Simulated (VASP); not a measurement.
LaTe: single point with PBEsol

The system is LaTe.

```
La Te
1.0
     2.21328   -1.27784    3.61427
     0.00000    2.55568    3.61427
    -2.21328   -1.27784    3.61427
La Te
1 1
Direct
  0.00000 0.00000 0.00000
  0.50000 0.50000 0.50000
```

```
Program             : VASP 6.6.1
Task                : single point
Functional          : PBEsol
Potentials or basis : VASP PAW PBE potentials, release 64 (La, Te)
Cutoff              : 520 eV
k mesh              : 14 × 14 × 14
Occupations         : gaussian, width 0.05 eV
Spin                : no spin polarisation
```

```yaml
Pressure: 4.4 GPa
```

Levels at points of the mesh, in eV from the Fermi level:
```
           k point  band 6  band 7  band 8  band 9  band 10  band 11  band 12  band 13
(0.00, 0.00, 0.00)   -2.21   -2.21   -2.21   -0.05    -0.05    -0.05     0.73     0.73
(0.50, 0.00, 0.00)   -5.45   -4.03   -4.03    0.98     1.49     1.49     1.78     1.78
(0.50, 0.50, 0.00)   -3.53   -2.59   -2.59   -1.81     1.62     1.62     1.72     1.72
```

It took 79 s on 1 thread of AMD EPYC 9R45 96-Core Processor (Zen 5), with other jobs on the host, peak memory 0.28 GiB.

Caveat: the PAW data sets were made with another functional, which shifts forces and pressure a little; spin-orbit coupling is left out, which moves the levels of the heavy elements.
